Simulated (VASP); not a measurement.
VASP runs on CsI (a trial cell in the PtS structure, space group P4_2/mmc) share one base input (PBE GGA, plane waves, VASP's PBE PAW potentials (set 64)) and change the settings named in each case.

POSCAR:
```
CsI
1
    5.5296900000     0.0000000000     0.0000000000
    0.0000000000     5.5296900000     0.0000000000
    0.0000000000     0.0000000000     9.7367160000
Cs I
2 2
Direct
  0.0000000000   0.5000000000   0.0000000000
  0.5000000000   0.0000000000   0.5000000000
  0.0000000000   0.0000000000   0.2500000000
  0.0000000000   0.0000000000   0.7500000000
```

### INCAR
```
SYSTEM = CsI
PREC = Accurate; ENCUT = 400; LREAL = .False.
LASPH = .True.
EDIFF = 1E-6; NELM = 100; ALGO = Normal
LMAXMIX = 4
ISMEAR = 0; SIGMA = 0.05
GGA = PE
ISIF = 2
LWAVE = .False.; LCHARG = .False.
```

### KPOINTS
```
Regular mesh
0
G
 4 4 2
```

POTCAR, in this order: Cs_sv I (PBE.64 set). Program: vasp_std.

```json
[
 {"change": "base run", "P (GPa)": "0.66", "electronic steps": "14"},
 {"change": "NBANDS = 17", "P (GPa)": "0.67", "electronic steps": "15"},
 {"change": "NBANDS = 18", "P (GPa)": "0.66", "electronic steps": "13"},
 {"change": "NBANDS = 24", "P (GPa)": "0.66", "electronic steps": "14"},
 {"change": "NBANDS = 40", "P (GPa)": "0.58", "electronic steps": "12"}
]
```

The structure was generated: CsI was put into the PtS type (P4_2/mmc), which need not be its known phase. The cell was not relaxed at this level. Empty bands don't enter the ground state of an insulator such as this, so the lower pressure at NBANDS = 40 is a numerical difference between the runs, not a physical effect of the added bands.
